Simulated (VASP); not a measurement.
VASP runs on Sn (diamond) share one base input (LDA (Ceperley-Alder, Perdew-Zunger), plane waves, VASP's LDA PAW potentials (set 64)) and change the settings named in each case.

INCAR:
```
EDIFF=1E-7   # SCF stop (eV)
ALGO=Normal
SYSTEM=Sn
LREAL=F
PREC=Accurate
LWAVE=F
ENCUT=550   # plane-wave cut-off (eV)
ISMEAR=0   # Gaussian
LCHARG=F
LMAXMIX=4
LASPH=T   # aspherical one-centre terms
SIGMA=0.05   # width (eV)
ISIF=2   # forces and stress, cell fixed
NELM=100   # most electronic steps
```

File KPOINTS:
```
Automatic mesh
0
Gamma
6 6 6
0 0 0
```

**POSCAR**
```
Sn
1
    0.0000000000     3.2445000000     3.2445000000
    3.2445000000     0.0000000000     3.2445000000
    3.2445000000     3.2445000000     0.0000000000
Sn
2
Direct
  0.0000000000   0.0000000000   0.0000000000
  0.2500000000   0.2500000000   0.2500000000
```

POTCAR, in this order: Sn_d (LDA.64 set). Program: vasp_std.

```
change                                       electronic steps
-------------------------------------------  ----------------
base run                                                   12
LOPTICS = .TRUE., NBANDS = 15, NEDOS = 601                 12
LOPTICS = .TRUE., NBANDS = 16, NEDOS = 601                 12
LOPTICS = .TRUE., NBANDS = 18, NEDOS = 601                 12
LOPTICS = .TRUE., NBANDS = 22, NEDOS = 601                 12
LOPTICS = .TRUE., NBANDS = 30, NEDOS = 601                 12
LOPTICS = .TRUE., NBANDS = 46, NEDOS = 601                 12
LOPTICS = .TRUE., NBANDS = 78, NEDOS = 601                 12
LOPTICS = .TRUE., NBANDS = 142, NEDOS = 601                12
```

The compound is Sn in the diamond structure, grey tin, stable below 13 °C. The cell was not relaxed at this level.
